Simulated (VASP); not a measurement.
Write the native input for VASP 6.6.1 that does the following.

* Task: single point
* Functional: r2SCAN
* Potentials or basis: VASP PAW PBE potentials, release 64 (S, O)
* Cutoff: 520 eV
* k mesh: 6 × 6 × 6, shifted
* Occupations: fermi-dirac, width 0.1 eV
* Spin: no spin polarisation
* Dipole correction: no
* Further INCAR settings: ALGO = Normal; EDIFF = 1e-06; NBANDS = 16

Crystal: SO2.

```
CELL_PARAMETERS angstrom
0.01273 2.56530 2.59930
2.59540 0.01326 2.59877
2.60328 2.57266 0.00537
ATOMIC_POSITIONS crystal
S 0.05568 0.95435 0.99349
O 0.24692 0.25731 0.25545
O 0.70792 0.77046 0.75615
```

The cell was built by a generator and needn't be a form met in nature.

The input as run:

POSCAR

```
SO2
1.0
    0.0127298700      2.5653004700      2.5992979800
    2.5953978800      0.0132552700      2.5987725800
    2.6032839500      2.5726631600      0.0053681900
S O
1 2
Direct
    0.0556780000      0.9543540000      0.9934920000
    0.2469160000      0.2573100000      0.2554540000
    0.7079230000      0.7704590000      0.7561520000
```

INCAR.step1

```
SYSTEM = SO2
PREC = Accurate
ENCUT = 520
ISMEAR = -1
SIGMA = 0.1
LREAL = .FALSE.
LASPH = .TRUE.
NELM = 100
NBANDS = 16
GGA = PE
ALGO = Normal
EDIFF = 1E-4
LWAVE = .TRUE.
LCHARG = .FALSE.
```

INCAR.step2

```
SYSTEM = SO2
PREC = Accurate
ENCUT = 520
EDIFF = 1E-6
ISMEAR = -1
SIGMA = 0.1
LREAL = .FALSE.
LASPH = .TRUE.
NELM = 100
ALGO = Normal
ISIF = 2
LWAVE = .FALSE.
LCHARG = .FALSE.
METAGGA = R2SCAN
LMIXTAU = .TRUE.
NBANDS = 16
ISTART = 1
```

KPOINTS

```
Automatic mesh
0
Gamma
  6 6 6
  0.5 0 0.5
```

Potentials or basis: VASP PAW PBE potentials, release 64 (S, O).

Launch:

```console
$ cat potpaw_PBE.64/S/POTCAR potpaw_PBE.64/O/POTCAR > POTCAR
$ cp INCAR.step1 INCAR
$ mpirun -np 1 vasp_std > vasp.out
$ cp INCAR.step2 INCAR
$ mpirun -np 1 vasp_std > vasp.out
```

Results of the run:

```json
{"Pressure": "-20.6 GPa", "Largest force": "3.246 eV/Å", "Band gap on the k mesh": "0.33 eV, indirect (least direct gap 0.62 eV)"}
```

Caveat: so large a pressure means that the cell lies far from this level's equilibrium, or that cutoff or potentials fall short; the potentials were made for another functional, which shifts forces and pressure.

Run time: 2.5 min on 1 thread of Intel(R) Xeon(R) Platinum 8488C (Sapphire Rapids), on a shared host, peak memory 0.18 GiB.
